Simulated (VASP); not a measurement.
A convergence study with VASP on BeSe (zinc blende): one setting is varied, all else stays as given below, so the limit is that of these other settings. Each run relaxes cell and ions from the cell shown.

```xyz
2
Lattice="0.0000 2.5700 2.5700 2.5700 0.0000 2.5700 2.5700 2.5700 0.0000" Properties=species:S:1:pos:R:3 pbc="T T T"
Be     0.0000     0.0000     0.0000
Se     1.2850     1.2850     1.2850
```

Calculation: PBE GGA, VASP's PBE PAW potentials (set 64) (plane waves; VASP). The tightest run used: 550 eV cut-off, 13×13×13 Γ-centred mesh, Gaussian smearing of 0.050 eV, potentials Be Se.

Gaps are read on the run's mesh, which can miss a band edge.

Problem. The settings run are 2×2×2 mesh; 3×3×3 mesh; 4×4×4 mesh; 5×5×5 mesh; 6×6×6 mesh; 7×7×7 mesh; 9×9×9 mesh; 10×10×10 mesh; 11×11×11 mesh; 12×12×12 mesh; 13×13×13 mesh. From which on does the relaxed volume stay within 0.1 Å³/atom of the tightest run?

Solution. From 5×5×5 mesh on: it is off by 0.030 there and by no more than 0.1 in any finer run, while 4×4×4 mesh is off by 0.109.
```csv
setting,relaxed volume (Å³/atom),E (eV/atom),gap on the mesh (eV),irreducible k-points,difference judged (Å³/atom)
2×2×2 mesh,19.526,-3.6790,2.733,3,2.134
3×3×3 mesh,17.818,-4.2921,3.247,4,0.426
4×4×4 mesh,17.502,-4.3989,2.669,8,0.109
5×5×5 mesh,17.422,-4.4221,2.904,10,0.030
6×6×6 mesh,17.401,-4.4277,2.668,16,0.009
7×7×7 mesh,17.395,-4.4292,2.792,20,0.003
9×9×9 mesh,17.392,-4.4297,2.744,35,0.000
10×10×10 mesh,17.392,-4.4298,2.669,47,0.000
11×11×11 mesh,17.392,-4.4298,2.720,56,0.000
12×12×12 mesh,17.392,-4.4298,2.669,72,0.000
13×13×13 mesh,17.392,-4.4298,2.705,84,0.000
```

The compound is BeSe in the zinc blende structure.
